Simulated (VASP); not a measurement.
Input:

```
CELL_PARAMETERS angstrom
      2.07779    -3.58358     0.00000
      2.07779     3.58358     0.00000
      0.00000     0.00000     4.19590
ATOMIC_POSITIONS crystal
  Ga 0.15424 0.84576 0.91652
  Ga 0.34576 0.65424 0.41652
  Ga 0.65424 0.34576 0.58348
  Ga 0.84576 0.15424 0.08348
```

All values below come from PBEsol GGA, VASP's PBE PAW potentials (set 64) (plane waves; VASP 6.6.1). Numerical set-up: 500 eV cut-off, 9×9×7 Γ-centred mesh, first-order Methfessel-Paxton smearing of 0.10 eV, potentials Ga_d.

Energy and stress use the plane-wave basis of the starting cell.

Task: The ions, cell shape and volume at an external pressure of 30.0 GPa are relaxed. Which structure does the run end with?

Result: 
```
CELL_PARAMETERS angstrom
      2.02731    -3.53407     0.00000
      2.02731     3.53407     0.00000
      0.00000     0.00000     4.10566
ATOMIC_POSITIONS crystal
  Ga 0.15376 0.84624 0.91904
  Ga 0.34624 0.65376 0.41904
  Ga 0.65376 0.34624 0.58096
  Ga 0.84624 0.15376 0.08096
```
Space group Cmce (64), at a tolerance of 0.03 Å.

Task: How do energy and volume change from the first to the last step?

Result: The energy (σ→0) changes by +141.2 meV/atom and the volume by -5.8 %, in 15 ionic steps.

| step | E(σ→0) (eV) | max force (eV/Å) | pressure (GPa) | volume (Å³) |
|---|---|---|---|---|
| 1 | -12.6958 | 0.014 | 20.04 | 62.48 |
| 2 | -10.9803 | 0.037 | 48.90 | 54.11 |
| 3 | -12.1559 | 0.020 | 29.89 | 58.97 |
| 4 | -12.1430 | 0.020 | 29.94 | 58.91 |
| 5 | -12.1265 | 0.021 | 30.21 | 58.82 |
| 6 | -12.1241 | 0.056 | 30.35 | 58.80 |
| 7 | -12.1234 | 0.065 | 30.21 | 58.80 |
| 8 | -12.1433 | 0.032 | 30.00 | 58.90 |
| 9 | -12.1513 | 0.035 | 29.68 | 58.94 |
| 10 | -12.1480 | 0.033 | 29.89 | 58.93 |
| 11 | -12.1489 | 0.033 | 29.85 | 58.93 |
| 12 | -12.1414 | 0.029 | 29.93 | 58.89 |
| 13 | -12.1185 | 0.030 | 30.37 | 58.77 |
| 14 | -12.1243 | 0.029 | 30.25 | 58.80 |
| 15 | -12.1309 | 0.015 | 30.13 | 58.83 |

The material is elemental Ga in the alpha structure, its stable form at ambient pressure. This run relaxes it under an external pressure of 30 GPa, where real gallium has transformed to other phases, so the result is a compressed alpha phase and not the stable structure. Symmetry was kept, so distortions that lower it aren't found.
